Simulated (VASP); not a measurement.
# Re3Tc (Pm-3m) in VASP: a series of runs

Re3Tc is run at these levels: r2SCAN; tasks: single point, relaxation of cell and atoms.

Program: VASP 6.6.1. These are calculated values, not measurements. Logs are shortened: lines on timing, memory, paths and dates and some standing lists are left out, and cuts for length are marked.

## Step 1: The cell of the first run

Symmetry: Pm-3m, No. 221, cubic system. Conventional cell: a = 3.881 Å, b = 3.881 Å, c = 3.881 Å, α = 90.00°, β = 90.00°, γ = 90.00°. Re (site symmetry 4/mmm) has 8 Re at 2.74 Å and 4 Tc at 2.74 Å within 3.6 Å. Tc (site symmetry m-3m) has 12 Re at 2.74 Å within 3.6 Å.

## Step 2: Single point, r2SCAN

The input, POSCAR:

```
Re3Tc
1.0
    3.8814047127      0.0000000000      0.0000000000
    0.0000000000      3.8814047127      0.0000000000
    0.0000000000      0.0000000000      3.8814047127
Re Tc
3 1
Direct
    0.0000000000      0.0000000000      0.0000000000
    0.0000000000      0.5000000000      0.5000000000
    0.5000000000      0.0000000000      0.5000000000
    0.5000000000      0.5000000000      0.0000000000
```

The input, INCAR.step1:

```
  PREC = Accurate
  ENCUT = 520
  ISMEAR = 0
  SIGMA = 0.1
  LREAL = False
  LASPH = True
  NELM = 60
  NBANDS = 25
  GGA = PE
  ALGO = Normal
  EDIFF = 1E-4
  LWAVE = True
  LCHARG = False
```

The input, INCAR.step2:

```
  PREC = Accurate
  ENCUT = 520
  EDIFF = 1E-6
  ISMEAR = 0
  SIGMA = 0.1
  LREAL = False
  LASPH = True
  NELM = 60
  ALGO = Normal
  ISIF = 2
  LWAVE = False
  LCHARG = False
  METAGGA = R2SCAN
  LMIXTAU = True
  NBANDS = 25
  ISTART = 1
```

The input, KPOINTS:

```
Automatic mesh
0
Gamma
  6 6 6
```

Potentials or basis: VASP PAW PBE potentials, release 64 (Re, Tc_pv).

The run is started by

```console
$ cat potpaw_PBE.64/Re/POTCAR potpaw_PBE.64/Tc_pv/POTCAR > POTCAR
$ cp INCAR.step1 INCAR
$ mpirun -np 1 vasp_std > vasp.out
$ cp INCAR.step2 INCAR
$ mpirun -np 1 vasp_std > vasp.out
```

OUTCAR:

```text
PREC = Accurate
   ENCUT = 520
   EDIFF = 1E-6
   ISMEAR = 0
   LREAL = False
   LASPH = True
   NELM = 60
   ISIF = 2
   METAGGA = R2SCAN
   ISTART = 1

 ion  position               nearest neighbor table
   1  0.000  0.000  0.000-   2 2.74   3 2.74   4 2.74   2 2.74   3 2.74   2 2.74   4 2.74   2 2.74
                             3 2.74   4 2.74   3 2.74   4 2.74
   2  0.000  0.500  0.500-   1 2.74   3 2.74   4 2.74   1 2.74   4 2.74   1 2.74   3 2.74   1 2.74
                             3 2.74   4 2.74   4 2.74   3 2.74
   3  0.500  0.000  0.500-   1 2.74   2 2.74   4 2.74   1 2.74   4 2.74   2 2.74   4 2.74   4 2.74
                             1 2.74   2 2.74   1 2.74   2 2.74
   4  0.500  0.500  0.000-   1 2.74   2 2.74   3 2.74   2 2.74   3 2.74   1 2.74   3 2.74   3 2.74
                             1 2.74   2 2.74   2 2.74   1 2.74

  LATTYP: Found a simple cubic cell.
 ALAT       =     3.8814047127

  Lattice vectors:

 A1 = (   3.8814047127,   0.0000000000,   0.0000000000)
 A2 = (   0.0000000000,   3.8814047127,   0.0000000000)
 A3 = (   0.0000000000,   0.0000000000,   3.8814047127)

Analysis of symmetry for initial positions (statically):
=====================================================================
 Subroutine PRICEL returns:
 Original cell was already a primitive cell.

 Routine SETGRP: Setting up the symmetry group for a
 simple cubic supercell.

 Subroutine GETGRP returns: Found 48 space group operations
 (whereof 16 operations were pure point group operations)
 out of a pool of 48 trial point group operations.

The static configuration has the point symmetry D_4h.
 The point group associated with its full space group is O_h .

Analysis of symmetry for dynamics (positions and initial velocities):
=====================================================================
 Subroutine PRICEL returns:
 Original cell was already a primitive cell.

 Routine SETGRP: Setting up the symmetry group for a
 simple cubic supercell.

 Subroutine GETGRP returns: Found 48 space group operations
 (whereof 16 operations were pure point group operations)
 out of a pool of 48 trial point group operations.

The dynamic configuration has the point symmetry D_4h.
 The point group associated with its full space group is O_h .

 Subroutine INISYM returns: Found 48 space group operations
 (whereof 16 operations are pure point group operations),
 and found     1 'primitive' translations

----------------------------------------------------------------------------------------

                                     Primitive cell

  volume of cell :      58.4745

  direct lattice vectors                    reciprocal lattice vectors
     3.881404713  0.000000000  0.000000000     0.257638683  0.000000000  0.000000000
     0.000000000  3.881404713  0.000000000     0.000000000  0.257638683  0.000000000
     0.000000000  0.000000000  3.881404713     0.000000000  0.000000000  0.257638683

  length of vectors
     3.881404713  3.881404713  3.881404713     0.257638683  0.257638683  0.257638683

  position of ions in fractional coordinates (direct lattice)
     0.000000000  0.000000000  0.000000000
     0.000000000  0.500000000  0.500000000
     0.500000000  0.000000000  0.500000000
     0.500000000  0.500000000  0.000000000

  ion indices of the primitive-cell ions
   primitive index   ion index
                 1           1
                 2           2
                 3           3
                 4           4

----------------------------------------------------------------------------------------

 KPOINTS: Automatic mesh

Automatic generation of k-mesh.
 Grid dimensions read from file:
 generate k-points for:    6    6    6

 Generating k-lattice:

  Cartesian coordinates                     Fractional coordinates (reciprocal lattice)
     0.042939781  0.000000000  0.000000000     0.166666667  0.000000000  0.000000000
     0.000000000  0.042939781  0.000000000     0.000000000  0.166666667  0.000000000
     0.000000000  0.000000000  0.042939781     0.000000000  0.000000000  0.166666667

  Length of vectors
     0.042939781  0.042939781  0.042939781

  Shift w.r.t. Gamma in fractional coordinates (k-lattice)
     0.000000000  0.000000000  0.000000000

 Subroutine IBZKPT returns following result:
 ===========================================

 Found     20 irreducible k-points:

 Following reciprocal coordinates:
            Coordinates               Weight
  0.000000  0.000000  0.000000      1.000000
  0.166667  0.000000  0.000000      6.000000
  0.333333  0.000000  0.000000      6.000000
  0.500000  0.000000  0.000000      3.000000
  0.166667  0.166667  0.000000     12.000000
  0.333333  0.166667  0.000000     24.000000
[... 12 lines left out ...]
  0.500000  0.500000  0.333333      6.000000
  0.500000  0.500000  0.500000      1.000000
   k-points           NKPTS =     20   k-points in BZ     NKDIM =     20   number of bands    NBANDS=     25
   number of dos      NEDOS =    301   number of ions     NIONS =      4
   total plane-waves  NPLWV =  27000
   dimension x,y,z NGX =    30 NGY =   30 NGZ =   30
   dimension x,y,z NGXF=    60 NGYF=   60 NGZF=   60
   ions per type =               3   1
   NGX,Y,Z   is equivalent  to a cutoff of  12.85, 12.85, 12.85 a.u.
   NGXF,Y,Z  is equivalent  to a cutoff of  25.70, 25.70, 25.70 a.u.
 SYSTEM =  unknown system
   PREC   = accura    normal or accurate (medium, high low for compatibility)
   ISTART =      1    job   : 0-new  1-cont  2-samecut
   ICHARG =      0    charge: 1-file 2-atom 10-const
   ISPIN  =      1    spin polarized calculation?
   LNONCOLLINEAR =      F non collinear calculations
   LSORBIT =      F    spin-orbit coupling
   LASPH  =      T    aspherical Exc in radial PAW
   ENCUT  =  520.0 eV  38.22 Ry    6.18 a.u.   7.22  7.22  7.22*2*pi/ulx,y,z
   NELM   =     60;   NELMIN=  2; NELMDL=  0     # of ELM steps
   EDIFF  = 0.1E-05   stopping-criterion for ELM
   LREAL  =      F    real-space projection
   EDIFFG = 0.1E-04   stopping-criterion for IOM
   NSW    =      0    number of steps for IOM
   IBRION =     -1    ionic relax: 0-MD 1-quasi-New 2-CG
   NFREE  =      0    steps in history (QN), initial steepest desc. (CG)
   ISIF   =      2    stress and relaxation
   ISYM   =      2    0-nonsym 1-usesym 2-fastsym
   POTIM  = 0.5000    time-step for ionic-motion
   TEBEG  =    0.0;   TEEND  =   0.0 temperature during run
   PSTRESS=    0.0 pullay stress
   NELECT =      34.0000    total number of electrons
   NUPDOWN=      -1.0000    fix difference up-down
   EMIN   =  10.00;   EMAX   =-10.00  energy-range for DOS
   EFERMI =   0.00;   METHOD = LEGACY
   ISMEAR =     0;   SIGMA  =   0.10  broadening in eV -4-tet -1-fermi 0-gaus
   EFERMI_NEDOS =   21; number of points for ismear=-14 and -15
   IALGO  =     38    algorithm
   IMIX   =      4    mixing-type and parameters
     AMIX     =   0.40;   BMIX     =  1.00
     AMIX_MAG =   1.60;   BMIX_MAG =  1.00
  volume/ion in A,a.u.               =      14.62        98.65
  Fermi-wavevector in a.u.,A,eV,Ry     =   1.366403  2.582128 25.402863  1.867058
  Thomas-Fermi vector in A             =   2.492547
   LORBIT       =      0    0 simple, 1 ext, 2 COOP (PROOUT), +10 PAW based schemes
   METAGGA = R2SCAN    functional components
   LHFCALC =     F    Hartree Fock is set to
   AEXX    =    0.0000 exact exchange contribution
   IVDW    =     0    specifies the selected vdW correction
   LEPSILON=     F    determine dielectric tensor
   LRPA    =     F    only Hartree local field effects (RPA)
 non-spin polarized calculation
 Gauss-broadening in eV      SIGMA  =   0.10
  energy-cutoff  :      520.00
  volume of cell :       58.47
 maximum number of plane-waves:      1596
 NGX is ok and might be reduce to    30
   NGX = 15   NGY = 15   NGZ = 15

 number of electron      33.9999997 magnetization

 Free energy of the ion-electron system (eV)
  ---------------------------------------------------
  ext. energy  EPLUGINS =         0.00000000
  ---------------------------------------------------
  free energy    TOTEN  =      -183.08068509 eV

  energy without entropy =     -183.06221823  energy(sigma->0) =     -183.07145166

 E-fermi :   9.1665     XC(G=0): -15.0251

 val. band max:        9.1135701800   @ k =   0.3333   0.3333   0.1667
 cond. band min:       9.1896543638   @ k =   0.1667   0.1667   0.0000
 fundamental gap:      0.0760841838
 Fermi energy:         9.1664889251

 k-point     1 :       0.0000    0.0000    0.0000
  band No.  band energies     occupation
      1     -31.0264      2.00000
      2     -31.0264      2.00000
      3     -31.0264      2.00000
      4      -0.9275      2.00000
      5       2.2411      2.00000
      6       2.2741      2.00000
[... 17 lines left out ...]
     24      13.2121      0.00000
     25      13.8852      0.00000

 k-point     2 :       0.1667    0.0000    0.0000
  band No.  band energies     occupation
      1     -31.0352      2.00000
      2     -31.0285      2.00000
      3     -31.0285      2.00000
      4      -0.4882      2.00000
      5       2.4733      2.00000
      6       2.5907      2.00000
[... 17 lines left out ...]
     24      13.2103      0.00000
     25      13.8874      0.00000

 k-point     3 :       0.3333    0.0000    0.0000
  band No.  band energies     occupation
      1     -31.0526      2.00000
      2     -31.0325      2.00000
      3     -31.0325      2.00000
      4       0.6998      2.00000
      5       2.8260      2.00000
      6       3.4291      2.00000
[... 17 lines left out ...]
     24      13.2092      0.00000
     25      13.8920      0.00000

 k-point     4 :       0.5000    0.0000    0.0000
  band No.  band energies     occupation
      1     -31.0613      2.00000
      2     -31.0345      2.00000
      3     -31.0345      2.00000
      4       1.8412      2.00000
      5       2.6010      2.00000
      6       3.9919      2.00000
[... 17 lines left out ...]
     24      13.2090      0.00000
     25      13.8943      0.00000

 k-point     5 :       0.1667    0.1667    0.0000
  band No.  band energies     occupation
      1     -31.0397      2.00000
      2     -31.0323      2.00000
      3     -31.0305      2.00000
      4      -0.0754      2.00000
      5       2.8250      2.00000
      6       2.8344      2.00000
[... 17 lines left out ...]
     24      13.1980      0.00000
     25      14.3810      0.00000

 k-point     6 :       0.3333    0.1667    0.0000
  band No.  band energies     occupation
      1     -31.0518      2.00000
      2     -31.0365      2.00000
      3     -31.0345      2.00000
      4       1.0492      2.00000
      5       3.1896      2.00000
      6       3.5958      2.00000
[... 17 lines left out ...]
     24      12.9670      0.00000
     25      13.1372      0.00000
[... 281 lines left out ...]
 k-point    17 :       0.3333    0.3333    0.3333
  band No.  band energies     occupation
      1     -31.0494      2.00000
      2     -31.0385      2.00000
      3     -31.0385      2.00000
      4       2.0490      2.00000
      5       3.0971      2.00000
      6       3.0971      2.00000
[... 17 lines left out ...]
     24      13.2638      0.00000
     25      14.4671      0.00000

 k-point    18 :       0.5000    0.3333    0.3333
  band No.  band energies     occupation
      1     -31.0439      2.00000
      2     -31.0433      2.00000
      3     -31.0366      2.00000
      4       2.3248      2.00000
      5       2.5699      2.00000
      6       2.9336      2.00000
[... 17 lines left out ...]
     24      12.6152      0.00000
     25      12.9066      0.00000

 k-point    19 :       0.5000    0.5000    0.3333
  band No.  band energies     occupation
      1     -31.0403      2.00000
      2     -31.0403      2.00000
      3     -31.0385      2.00000
      4       2.3840      2.00000
      5       2.3840      2.00000
      6       2.3891      2.00000
[... 17 lines left out ...]
     24      13.3603      0.00000
     25      13.5338      0.00000

 k-point    20 :       0.5000    0.5000    0.5000
  band No.  band energies     occupation
      1     -31.0373      2.00000
      2     -31.0373      2.00000
      3     -31.0373      2.00000
      4       2.0875      2.00000
      5       2.0875      2.00000
      6       2.0875      2.00000
[... 17 lines left out ...]
     24      12.7191      0.00000
     25      13.1608      0.00000

------------------------ aborting loop because EDIFF is reached ----------------------------------------

  FORCE on cell =-STRESS in cart. coord.  units (eV):
  Direction    XX          YY          ZZ          XY          YZ          ZX
  --------------------------------------------------------------------------------------
  -------------------------------------------------------------------------------------
  Total        0.0924590      0.0924590      0.0924590      0.0000000      0.0000000      0.0000000
  in kB        2.5333359      2.5333359      2.5333359      0.0000000      0.0000000      0.0000000
  external PRESSURE =       2.5333359 kB  Pullay stress =       0.0000000 kB

 VOLUME and BASIS-vectors are now :
 -----------------------------------------------------------------------------
  energy-cutoff  :      520.00
  volume of cell :       58.47
      direct lattice vectors                 reciprocal lattice vectors
     3.881404713  0.000000000  0.000000000     0.257638683  0.000000000  0.000000000
     0.000000000  3.881404713  0.000000000     0.000000000  0.257638683  0.000000000
     0.000000000  0.000000000  3.881404713     0.000000000  0.000000000  0.257638683

 POSITION                                       TOTAL-FORCE (eV/Angst)
 -----------------------------------------------------------------------------------
      0.00000      0.00000      0.00000         0.000000      0.000000      0.000000
      0.00000      1.94070      1.94070         0.000000      0.000000      0.000000
      1.94070      0.00000      1.94070         0.000000      0.000000      0.000000
      1.94070      1.94070      0.00000         0.000000      0.000000      0.000000
 -----------------------------------------------------------------------------------
    total drift:                                0.000000      0.000000     -0.000000

  FREE ENERGIE OF THE ION-ELECTRON SYSTEM (eV)
  ---------------------------------------------------
  free  energy   TOTEN  =      -183.0806850933 eV

  energy  without entropy=     -183.0622182257  energy(sigma->0) =     -183.07145166
```

It took 3.3 min on 1 thread of Oxide Virtual Turin-like, shared host; peak memory 0.15 GiB.

Results:

* Free energy: -183.0807 eV
* Pressure: 0.3 GPa
* Band gap on the k mesh: zero (bands 17 and 18 overlap by 4.25 eV)

Levels at points of the mesh, in eV from the Fermi level:
```
           k point  band 14  band 15  band 16  band 17  band 18  band 19
(0.00, 0.00, 0.00)     1.21     1.21     3.09     3.09     3.09     3.55
(0.50, 0.00, 0.00)    -1.20    -1.19     0.16     0.16     0.29     0.34
(0.50, 0.50, 0.00)    -3.10    -2.99    -0.57    -0.32    -0.32    -0.30
(0.50, 0.50, 0.50)    -2.13    -2.13     0.12     0.44     0.44     0.44
```

Caveat: the PAW data sets were made with another functional, which shifts forces and pressure a little; spin-orbit coupling is left out, which moves the levels of the heavy elements.

## Step 3: Relaxation of cell and atoms, r2SCAN

The input, POSCAR:

```
Re3Tc
1.0
    3.8800000000      0.0000000000      0.0000000000
    0.0000000000      3.8800000000      0.0000000000
    0.0000000000      0.0000000000      3.8800000000
Re Tc
3 1
Direct
    0.0000000000      0.0000000000      0.0000000000
    0.0000000000      0.5000000000      0.5000000000
    0.5000000000      0.0000000000      0.5000000000
    0.5000000000      0.5000000000      0.0000000000
```

The input, INCAR.step1:

```
ALGO = Normal ; EDIFF = 1E-4
ENCUT = 600 ; GGA = PE
ISMEAR = 0 ; LASPH = True
LCHARG = False ; LREAL = False
LWAVE = True ; NELM = 80
PREC = Accurate ; SIGMA = 0.1
```

The input, INCAR.step2:

```
ALGO = Normal ; EDIFF = 1E-6
EDIFFG = -0.01 ; ENCUT = 600
IBRION = 2 ; ISIF = 3
ISMEAR = 0 ; ISTART = 1
LASPH = True ; LCHARG = False
LMIXTAU = True ; LREAL = False
LWAVE = False ; METAGGA = R2SCAN
NELM = 80 ; NSW = 60
PREC = Accurate ; SIGMA = 0.1
```

The input, KPOINTS:

```
k-points
0
Gamma
  6 6 6
```

Potentials or basis: VASP PAW PBE potentials, release 64 (Re, Tc_pv).

The run is started by

```console
$ cat potpaw_PBE.64/Re/POTCAR potpaw_PBE.64/Tc_pv/POTCAR > POTCAR
$ cp INCAR.step1 INCAR
$ mpirun -np 1 vasp_std > vasp.out
$ cp INCAR.step2 INCAR
$ mpirun -np 1 vasp_std > vasp.out
```

Wall time 7.4 min (1 thread of Oxide Virtual Turin-like, shared host); peak memory 0.18 GiB.

The run converged. Its results:

| Property | Result |
| --- | --- |
| Free energy | -183.0842 eV |
| Relaxed volume | 14.63 Å³/atom |
| Relaxed cell | a = 3.883 Å, b = 3.883 Å, c = 3.883 Å, α = 90.00°, β = 90.00°, γ = 90.00° |
| Space group after relaxing (to 0.1 Å) | Pm-3m (No. 221) |
| Energy gained by relaxing | 0.1 meV/atom |
| Ionic steps | 3 |
| Pressure after relaxing | 0.0 GPa |
| Band gap on the k mesh | zero (bands 17 and 18 overlap by 4.24 eV) |

Step by step:
```
step  energy change (eV)  largest force (eV/Å)  pressure (GPa)  volume (Å³)
   1              0.0000                0.0000            0.82        58.41
   2              0.0048                0.0000           -3.15        59.04
   3             -0.0003                0.0000            0.03        58.54
```

Final structure:
```yaml
crystal:
  lattice:
    - [3.88276, 0.00000, 0.00000]
    - [0.00000, 3.88276, 0.00000]
    - [0.00000, 0.00000, 3.88276]
  atoms:
    - { symbol: Re, position: [0.00000, 0.00000, 0.00000] }
    - { symbol: Re, position: [0.00000, 0.50000, 0.50000] }
    - { symbol: Re, position: [0.50000, 0.00000, 0.50000] }
    - { symbol: Tc, position: [0.50000, 0.50000, 0.00000] }
```

Levels at points of the mesh, in eV from the Fermi level:
| k point | band 13 | band 14 | band 15 | band 16 | band 17 | band 18 | band 19 | band 20 |
| --- | --- | --- | --- | --- | --- | --- | --- | --- |
| (0.00, 0.00, 0.00) | -2.00 | 1.21 | 1.21 | 3.09 | 3.09 | 3.09 | 3.55 | 3.55 |
| (0.50, 0.00, 0.00) | -3.33 | -1.19 | -1.18 | 0.16 | 0.16 | 0.29 | 0.34 | 0.41 |
| (0.50, 0.50, 0.00) | -3.10 | -3.10 | -2.99 | -0.57 | -0.32 | -0.32 | -0.30 | 0.76 |
| (0.50, 0.50, 0.50) | -2.17 | -2.12 | -2.12 | 0.11 | 0.44 | 0.44 | 0.44 | 3.47 |

Caveat: the PAW data sets were made with another functional, which shifts forces and pressure a little; spin-orbit coupling is left out, which moves the levels of the heavy elements.

The gap in the log of VASP goes by the Fermi energy; the results here count the filled bands.